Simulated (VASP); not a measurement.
# SrHfN2 (P4/mmm) in VASP: settings compared

Aim: see how the results for SrHfN2 move with the level of theory and the settings. Levels: PBE, r2SCAN. Tasks: single point.

Everything below comes from runs of VASP 6.6.1. Logs are shortened: lines on timing, memory, paths and dates and some standing lists are left out, and cuts for length are marked.

## Step 1: The cell of the first run

The structure is tetragonal, space group P4/mmm (No. 123). Conventional cell: a = 3.448 Å, b = 3.448 Å, c = 4.801 Å, α = 90.00°, β = 90.00°, γ = 90.00°. Within 3.2 Å of Sr (site symmetry 4/mmm) lie 6 N at 2.40 to 2.44 Å. Within 3.2 Å of N (site symmetry 4/mmm) lie 2 Sr at 2.40 Å and 4 Hf at 2.44 Å. N (site symmetry 4/mmm) has 2 Hf at 2.40 Å and 4 Sr at 2.44 Å within 3.2 Å. Hf (site symmetry 4/mmm) has 6 N at 2.40 to 2.44 Å within 3.2 Å.

## Step 2: Single point, PBE

File INCAR:

```
SYSTEM = SrHfN2
  ALGO = Normal
  EDIFF = 1E-6
  ENCUT = 600
  GGA = PE
  GGA_COMPAT = .False.
  ISIF = 2
  ISMEAR = -1
  LASPH = .True.
  LCHARG = .False.
  LREAL = .False.
  LWAVE = .False.
  NBANDS = 23
  NELM = 120
  PREC = Accurate
  SIGMA = 0.02
```

File KPOINTS:

```
k-points
0
Gamma
  6 6 4
  0 0 0
```

File POSCAR:

```
SrHfN2
1.0
    3.4477051202      0.0000000000      0.0000000000
    0.0000000000      3.4477051202      0.0000000000
    0.0000000000      0.0000000000      4.8007102497
Sr N Hf
1 2 1
Direct
    0.0000000000      0.0000000000      0.0000000000
    0.0000000000      0.0000000000      0.5000000000
    0.5000000000      0.5000000000      0.0000000000
    0.5000000000      0.5000000000      0.5000000000
```

Potentials or basis: VASP PAW PBE potentials, release 64 (Sr_sv, N, Hf_pv).

The run is started by

```
cat potpaw_PBE.64/Sr_sv/POTCAR potpaw_PBE.64/N/POTCAR potpaw_PBE.64/Hf_pv/POTCAR > POTCAR
mpirun -np 1 vasp_std > vasp.out
```

OUTCAR:

```text
SYSTEM = SrHfN2
   EDIFF = 1E-6
   ENCUT = 600
   GGA = PE
   ISIF = 2
   ISMEAR = -1
   LASPH = .True.
   LREAL = .False.
   NELM = 120
   PREC = Accurate

 ion  position               nearest neighbor table
   1  0.000  0.000  0.000-   2 2.40   2 2.40   3 2.44   3 2.44   3 2.44   3 2.44   4 3.42   4 3.42
                             4 3.42   4 3.42   4 3.42   4 3.42   4 3.42   4 3.42
   2  0.000  0.000  0.500-   1 2.40   1 2.40   4 2.44   4 2.44   4 2.44   4 2.44
   3  0.500  0.500  0.000-   4 2.40   4 2.40   1 2.44   1 2.44   1 2.44   1 2.44
   4  0.500  0.500  0.500-   3 2.40   3 2.40   2 2.44   2 2.44   2 2.44   2 2.44   1 3.42   1 3.42
                             1 3.42   1 3.42   1 3.42   1 3.42   1 3.42   1 3.42

  LATTYP: Found a simple tetragonal cell.
 ALAT       =     3.4477051202
 C/A-ratio  =     1.3924364417

  Lattice vectors:

 A1 = (   3.4477051202,   0.0000000000,   0.0000000000)
 A2 = (   0.0000000000,   3.4477051202,   0.0000000000)
 A3 = (   0.0000000000,   0.0000000000,   4.8007102497)

Analysis of symmetry for initial positions (statically):
=====================================================================
 Subroutine PRICEL returns:
 Original cell was already a primitive cell.

 Routine SETGRP: Setting up the symmetry group for a
 simple tetragonal supercell.

 Subroutine GETGRP returns: Found 16 space group operations
 (whereof 16 operations were pure point group operations)
 out of a pool of 16 trial point group operations.

The static configuration has the point symmetry D_4h.

Analysis of symmetry for dynamics (positions and initial velocities):
=====================================================================
 Subroutine PRICEL returns:
 Original cell was already a primitive cell.

 Routine SETGRP: Setting up the symmetry group for a
 simple tetragonal supercell.

 Subroutine GETGRP returns: Found 16 space group operations
 (whereof 16 operations were pure point group operations)
 out of a pool of 16 trial point group operations.

The dynamic configuration has the point symmetry D_4h.

 Subroutine INISYM returns: Found 16 space group operations
 (whereof 16 operations are pure point group operations),
 and found     1 'primitive' translations

----------------------------------------------------------------------------------------

                                     Primitive cell

  volume of cell :      57.0645

  direct lattice vectors                    reciprocal lattice vectors
     3.447705120  0.000000000  0.000000000     0.290048007  0.000000000  0.000000000
     0.000000000  3.447705120  0.000000000     0.000000000  0.290048007  0.000000000
     0.000000000  0.000000000  4.800710250     0.000000000  0.000000000  0.208302511

  length of vectors
     3.447705120  3.447705120  4.800710250     0.290048007  0.290048007  0.208302511

  position of ions in fractional coordinates (direct lattice)
     0.000000000  0.000000000  0.000000000
     0.000000000  0.000000000  0.500000000
     0.500000000  0.500000000  0.000000000
     0.500000000  0.500000000  0.500000000

  ion indices of the primitive-cell ions
   primitive index   ion index
                 1           1
                 2           2
                 3           3
                 4           4

----------------------------------------------------------------------------------------

 KPOINTS: k-points

Automatic generation of k-mesh.
 Grid dimensions read from file:
 generate k-points for:    6    6    4

 Generating k-lattice:

  Cartesian coordinates                     Fractional coordinates (reciprocal lattice)
     0.048341335  0.000000000  0.000000000     0.166666667  0.000000000  0.000000000
     0.000000000  0.048341335  0.000000000     0.000000000  0.166666667  0.000000000
     0.000000000  0.000000000  0.052075628     0.000000000  0.000000000  0.250000000

  Length of vectors
     0.048341335  0.048341335  0.052075628

  Shift w.r.t. Gamma in fractional coordinates (k-lattice)
     0.000000000  0.000000000  0.000000000

 Subroutine IBZKPT returns following result:
 ===========================================

 Found     30 irreducible k-points:

 Following reciprocal coordinates:
            Coordinates               Weight
  0.000000  0.000000  0.000000      1.000000
  0.166667  0.000000  0.000000      4.000000
  0.333333  0.000000  0.000000      4.000000
  0.500000  0.000000  0.000000      2.000000
  0.166667  0.166667  0.000000      4.000000
  0.333333  0.166667  0.000000      8.000000
[... 16 lines left out ...]
  0.333333  0.000000  0.500000      4.000000
  0.500000  0.000000  0.500000      2.000000
 [... further k-points ...]
   k-points           NKPTS =     30   k-points in BZ     NKDIM =     30   number of bands    NBANDS=     23
   number of dos      NEDOS =    301   number of ions     NIONS =      4
   total plane-waves  NPLWV =  31360
   dimension x,y,z NGX =    28 NGY =   28 NGZ =   40
   dimension x,y,z NGXF=    56 NGYF=   56 NGZF=   80
   ions per type =               1   2   1
   NGX,Y,Z   is equivalent  to a cutoff of  13.50, 13.50, 13.85 a.u.
   NGXF,Y,Z  is equivalent  to a cutoff of  27.00, 27.00, 27.70 a.u.
 SYSTEM =  SrHfN2
   PREC   = accura    normal or accurate (medium, high low for compatibility)
   ISTART =      0    job   : 0-new  1-cont  2-samecut
   ICHARG =      2    charge: 1-file 2-atom 10-const
   ISPIN  =      1    spin polarized calculation?
   LNONCOLLINEAR =      F non collinear calculations
   LSORBIT =      F    spin-orbit coupling
   LASPH  =      T    aspherical Exc in radial PAW
   ENCUT  =  600.0 eV  44.10 Ry    6.64 a.u.   6.89  6.89  9.59*2*pi/ulx,y,z
   NELM   =    120;   NELMIN=  2; NELMDL= -5     # of ELM steps
   EDIFF  = 0.1E-05   stopping-criterion for ELM
   LREAL  =      F    real-space projection
   EDIFFG = 0.1E-04   stopping-criterion for IOM
   NSW    =      0    number of steps for IOM
   IBRION =     -1    ionic relax: 0-MD 1-quasi-New 2-CG
   NFREE  =      0    steps in history (QN), initial steepest desc. (CG)
   ISIF   =      2    stress and relaxation
   ISYM   =      2    0-nonsym 1-usesym 2-fastsym
   POTIM  = 0.5000    time-step for ionic-motion
   TEBEG  =    0.0;   TEEND  =   0.0 temperature during run
   PSTRESS=    0.0 pullay stress
   NELECT =      30.0000    total number of electrons
   NUPDOWN=      -1.0000    fix difference up-down
   EMIN   =  10.00;   EMAX   =-10.00  energy-range for DOS
   EFERMI =   0.00;   METHOD = LEGACY
   ISMEAR =    -1;   SIGMA  =   0.02  broadening in eV -4-tet -1-fermi 0-gaus
   EFERMI_NEDOS =   21; number of points for ismear=-14 and -15
   IALGO  =     38    algorithm
   IMIX   =      4    mixing-type and parameters
     AMIX     =   0.40;   BMIX     =  1.00
     AMIX_MAG =   1.60;   BMIX_MAG =  1.00
  volume/ion in A,a.u.               =      14.27        96.27
  Fermi-wavevector in a.u.,A,eV,Ry     =   1.321275  2.496848 23.752624  1.745769
  Thomas-Fermi vector in A             =   2.451041
   LORBIT       =      0    0 simple, 1 ext, 2 COOP (PROOUT), +10 PAW based schemes
   GGA     = PE    functional components
   LHFCALC =     F    Hartree Fock is set to
   AEXX    =    0.0000 exact exchange contribution
   IVDW    =     0    specifies the selected vdW correction
   LEPSILON=     F    determine dielectric tensor
   LRPA    =     F    only Hartree local field effects (RPA)
 non-spin polarized calculation
  energy-cutoff  :      600.00
  volume of cell :       57.06
 maximum number of plane-waves:      1934
 NGX is ok and might be reduce to    28
   NGX = 13   NGY = 13   NGZ = 19

 number of electron      30.0000000 magnetization

 Free energy of the ion-electron system (eV)
  ---------------------------------------------------
  ext. energy  EPLUGINS =         0.00000000
  ---------------------------------------------------
  free energy    TOTEN  =       -31.54035494 eV

  energy without entropy =      -31.53874363  energy(sigma->0) =      -31.53954928

 E-fermi :   4.5483     XC(G=0): -11.3563

 val. band max:        4.4974251241   @ k =   0.1667   0.1667   0.0000
 cond. band min:       4.5587708318   @ k =   0.3333   0.3333   0.0000
 fundamental gap:      0.0613457078
 Fermi energy:         4.5482554993

 k-point     1 :       0.0000    0.0000    0.0000
  band No.  band energies     occupation
      1     -27.5900      2.00000
      2     -26.7194      2.00000
      3     -26.7194      2.00000
      4     -26.6317      2.00000
      5     -10.2742      2.00000
      6      -9.5629      2.00000
[... 15 lines left out ...]
     22       8.8090      0.00000
     23      13.6470      0.00000

 k-point     2 :       0.1667    0.0000    0.0000
  band No.  band energies     occupation
      1     -27.5715      2.00000
      2     -26.7639      2.00000
      3     -26.7135      2.00000
      4     -26.6268      2.00000
      5     -10.3666      2.00000
      6     -10.2481      2.00000
[... 15 lines left out ...]
     22       9.6546      0.00000
     23      12.1858      0.00000

 k-point     3 :       0.3333    0.0000    0.0000
  band No.  band energies     occupation
      1     -27.5378      2.00000
      2     -26.8470      2.00000
      3     -26.7015      2.00000
      4     -26.6168      2.00000
      5     -11.2444      2.00000
      6     -10.1950      2.00000
[... 15 lines left out ...]
     22      10.8433      0.00000
     23      11.5890      0.00000

 k-point     4 :       0.5000    0.0000    0.0000
  band No.  band energies     occupation
      1     -27.5233      2.00000
      2     -26.8851      2.00000
      3     -26.6955      2.00000
      4     -26.6118      2.00000
      5     -11.5799      2.00000
      6     -10.1681      2.00000
[... 15 lines left out ...]
     22      12.0030      0.00000
     23      12.2662      0.00000

 k-point     5 :       0.1667    0.1667    0.0000
  band No.  band energies     occupation
      1     -27.5509      2.00000
      2     -26.7609      2.00000
      3     -26.7563      2.00000
      4     -26.6219      2.00000
      5     -10.5113      2.00000
      6     -10.2192      2.00000
[... 15 lines left out ...]
     22      10.5368      0.00000
     23      11.5531      0.00000

 k-point     6 :       0.3333    0.1667    0.0000
  band No.  band energies     occupation
      1     -27.5118      2.00000
      2     -26.8441      2.00000
      3     -26.7482      2.00000
      4     -26.6123      2.00000
      5     -11.0882      2.00000
      6     -10.1604      2.00000
[... 15 lines left out ...]
     22      11.9231      0.00000
     23      12.2716      0.00000

 k-point     7 :       0.5000    0.1667    0.0000
  band No.  band energies     occupation
      1     -27.4940      2.00000
      2     -26.8837      2.00000
      3     -26.7434      2.00000
      4     -26.6074      2.00000
      5     -11.3729      2.00000
      6     -10.1304      2.00000
[... 353 lines left out ...]
     22      11.4686      0.00000
     23      11.9134      0.00000

 k-point    21 :       0.0000    0.0000    0.5000
  band No.  band energies     occupation
      1     -27.6226      2.00000
      2     -26.7189      2.00000
      3     -26.7189      2.00000
      4     -26.5948      2.00000
      5     -11.5875      2.00000
      6      -9.5650      2.00000
[... 15 lines left out ...]
     22      11.4239      0.00000
     23      12.8648      0.00000

 k-point    22 :       0.1667    0.0000    0.5000
  band No.  band energies     occupation
      1     -27.5895      2.00000
      2     -26.7712      2.00000
      3     -26.7130      2.00000
      4     -26.6007      2.00000
      5     -11.4598      2.00000
      6     -10.2457      2.00000
[... 15 lines left out ...]
     22      11.9179      0.00000
     23      12.5971      0.00000

 k-point    23 :       0.3333    0.0000    0.5000
  band No.  band energies     occupation
      1     -27.5203      2.00000
      2     -26.8741      2.00000
      3     -26.7011      2.00000
      4     -26.6148      2.00000
      5     -11.1990      2.00000
      6     -11.0897      2.00000
[... 15 lines left out ...]
     22      12.2599      0.00000
     23      12.4294      0.00000

 k-point    24 :       0.5000    0.0000    0.5000
  band No.  band energies     occupation
      1     -27.4839      2.00000
      2     -26.9246      2.00000
      3     -26.6951      2.00000
      4     -26.6233      2.00000
      5     -11.4167      2.00000
      6     -11.0656      2.00000
[... 15 lines left out ...]
     22      12.1059      0.00000
     23      12.6712      0.00000

 [... further k-points ...]
[... 5 lines left out ...]
  --------------------------------------------------------------------------------------
  -------------------------------------------------------------------------------------
  Total        0.4744716      0.4744716      0.7229052      0.0000000      0.0000000      0.0000000
  in kB       13.3215587     13.3215587     20.2967370      0.0000000      0.0000000      0.0000000
  external PRESSURE =      15.6466182 kB  Pullay stress =       0.0000000 kB

 VOLUME and BASIS-vectors are now :
 -----------------------------------------------------------------------------
  energy-cutoff  :      600.00
  volume of cell :       57.06
      direct lattice vectors                 reciprocal lattice vectors
     3.447705120  0.000000000  0.000000000     0.290048007  0.000000000  0.000000000
     0.000000000  3.447705120  0.000000000     0.000000000  0.290048007  0.000000000
     0.000000000  0.000000000  4.800710250     0.000000000  0.000000000  0.208302511

 POSITION                                       TOTAL-FORCE (eV/Angst)
 -----------------------------------------------------------------------------------
      0.00000      0.00000      0.00000         0.000000      0.000000      0.000000
      0.00000      0.00000      2.40036         0.000000      0.000000      0.000000
      1.72385      1.72385      0.00000         0.000000      0.000000      0.000000
      1.72385      1.72385      2.40036         0.000000      0.000000      0.000000
 -----------------------------------------------------------------------------------
    total drift:                                0.000000      0.000000      0.000000

  FREE ENERGIE OF THE ION-ELECTRON SYSTEM (eV)
  ---------------------------------------------------
  free  energy   TOTEN  =       -31.5403549379 eV

  energy  without entropy=      -31.5387436281  energy(sigma->0) =      -31.53954928
```

Run time: 65 s. Hardware: 1 thread of Intel Xeon 8259CL, shared host; peak memory 0.21 GiB.

What came out:

```
Free energy            : -31.5404 eV
Pressure               : 1.6 GPa
Band gap on the k mesh : zero (bands 15 and 16 overlap by 0.59 eV)
```

Levels at points of the mesh, in eV from the Fermi level:
```
           k point  band 12  band 13  band 14  band 15  band 16  band 17  band 18  band 19
(0.00, 0.00, 0.00)    -1.60    -1.09    -0.32     0.24     0.24     2.03     2.03     2.40
(0.50, 0.00, 0.00)    -2.50    -2.01    -1.57    -1.55     2.81     2.81     3.43     4.48
(0.50, 0.50, 0.00)    -1.12    -0.46    -0.46    -0.34     0.16     0.16     4.48     4.53
(0.00, 0.00, 0.50)    -1.83    -1.83    -0.83    -0.35    -0.35     2.76     3.05     3.23
(0.50, 0.00, 0.50)    -3.71    -3.31    -2.06    -1.99     3.51     4.00     4.03     5.74
(0.50, 0.50, 0.50)    -3.31    -2.32    -0.95    -0.95     2.70     2.70     4.57     4.79
```

Caveat: spin-orbit coupling is left out, which moves the levels of the heavy elements.

(Continued in part 2 of 2.)

The gap in the log of VASP goes by the Fermi energy; the results here count the filled bands.